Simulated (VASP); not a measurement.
All values below come from PBE GGA, VASP's PBE PAW potentials (set 64) (plane waves; VASP).

Input for VASP

INCAR:
```
SYSTEM  =  MgSe
NBANDS  =  128
NELM  =  1
LREAL  =  .FALSE.   # projection in real space or not
GGA  =  PE   # PBE
SIGMA  =  0.01   # width (eV)
ENCUT  =  500   # plane-wave cut-off (eV)
EDIFF  =  1E-8
LASPH  =  .TRUE.   # aspherical one-centre terms
PREC  =  Normal
ALGO  =  Exact
LCHARG  =  .FALSE.
LWAVE  =  .TRUE.
LOPTICS  =  .TRUE.
ISMEAR  =  0   # Gaussian
```

**KPOINTS**
```
Automatic mesh
0
Gamma
6 6 6
0 0 0
```

**POSCAR**
```
MgSe
1
    0.0000000000     2.7300000000     2.7300000000
    2.7300000000     0.0000000000     2.7300000000
    2.7300000000     2.7300000000     0.0000000000
Mg Se
1 1
Direct
  0.0000000000   0.0000000000   0.0000000000
  0.5000000000   0.5000000000   0.5000000000
```

POTCAR, in this order: Mg_sv_GW Se_GW (PBE.64 set). Program: vasp_std. Read from the step before: WAVECAR.

Output of the run:

### OUTCAR
```
 ion  position               nearest neighbor table
   1  0.000  0.000  0.000-
   2  0.500  0.500  0.500-
  LATTYP: Found a face centered cubic cell.
 ALAT       =     5.4600000000
 Subroutine PRICEL returns:
 Original cell was already a primitive cell.
 Subroutine GETGRP returns: Found 48 space group operations
The static configuration has the point symmetry O_h .
The dynamic configuration has the point symmetry O_h .
 Subroutine INISYM returns: Found 48 space group operations
 Subroutine IBZKPT returns following result:
 Found     16 irreducible k-points:

 Following reciprocal coordinates:
            Coordinates               Weight
  0.000000  0.000000  0.000000      1.000000
  0.166667  0.000000  0.000000      8.000000
  0.333333  0.000000  0.000000      8.000000
  0.500000  0.000000  0.000000      4.000000
  0.166667  0.166667  0.000000      6.000000
  0.333333  0.166667  0.000000     24.000000
  0.500000  0.166667  0.000000     24.000000
 -0.333333  0.166667  0.000000     24.000000
 -0.166667  0.166667  0.000000     12.000000
  0.333333  0.333333  0.000000      6.000000
  0.500000  0.333333  0.000000     24.000000
 -0.333333  0.333333  0.000000     12.000000
  0.500000  0.500000  0.000000      3.000000
  0.500000  0.333333  0.166667     24.000000
 -0.333333  0.333333  0.166667     24.000000
 -0.333333  0.500000  0.166667     12.000000
   k-points           NKPTS =     16   k-points in BZ     NKDIM =     16   number of bands    NBANDS=    128
   number of dos      NEDOS =    301   number of ions     NIONS =      2
   total plane-waves  NPLWV =  13824
   dimension x,y,z NGX =    24 NGY =   24 NGZ =   24
   dimension x,y,z NGXF=    48 NGYF=   48 NGZF=   48
   ions per type =               1   1
   PREC   = normal    normal or accurate (medium, high low for compatibility)
   ISTART =      1    job   : 0-new  1-cont  2-samecut
...
```

**OSZICAR**
```
       N       E                     dE             d eps       ncg     rms          rms(c)
DIA:   1    -0.216200936846E+02   -0.21620E+02    0.00000E+00     0   0.000E+00
   1 F= -.21620094E+02 E0= -.21620094E+02  d E =0.000000E+00
 imaginary and real dielectric function
```

File OUTCAR:
```
 val. band max:        3.4603683386   @ k =   0.0000   0.0000   0.0000

 cond. band min:       5.2608570234   @ k =   0.5000   0.5000   0.0000



 k-point     1 :       0.0000    0.0000    0.0000
  band No.  band energies     occupation
      1     -71.8787      2.00000
      2     -38.6355      2.00000
      3     -38.6354      2.00000
      4     -38.6354      2.00000
      5      -9.4569      2.00000
      6       3.4604      2.00000
      7       3.4604      2.00000
      8       3.4604      2.00000
      9       6.0160      0.00000
     10      10.8700      0.00000
     11      10.8700      0.00000
     12      10.8700      0.00000
     13      13.4187      0.00000
     14      13.4187      0.00000
     15      14.4253      0.00000
     16      14.6962      0.00000
     17      14.6962      0.00000
     18      14.6963      0.00000
     19      21.5263      0.00000
     20      29.8324      0.00000
     21      29.8324      0.00000
     22      29.8324      0.00000
     23      32.7338      0.00000
     24      32.7338      0.00000
     25      32.7338      0.00000
     26      33.8865      0.00000
     27      33.8867      0.00000
     28      33.8867      0.00000
     29      34.4301      0.00000
     30      34.4301      0.00000
     31      37.5304      0.00000
     32      37.5304      0.00000
     33      42.4889      0.00000
     34      43.6430      0.00000
     35      43.6430      0.00000
     36      43.6430      0.00000
     37      45.1350      0.00000
     38      45.1351      0.00000
     39      45.1351      0.00000
     40      48.3810      0.00000
     41      48.3815      0.00000
     42      48.3815      0.00000
     43      48.5334      0.00000
     44      49.3745      0.00000
     45      49.3747      0.00000
     46      49.3747      0.00000
     47      50.0620      0.00000
     48      50.0620      0.00000
     49      50.0620      0.00000
     50      51.8371      0.00000
     51      51.8371      0.00000
     52      51.8372      0.00000
...
```

The density is held fixed in this step, so its total energy and stress have no physical meaning.

The compound is MgSe in the rock salt structure. The cell was not relaxed at this level.
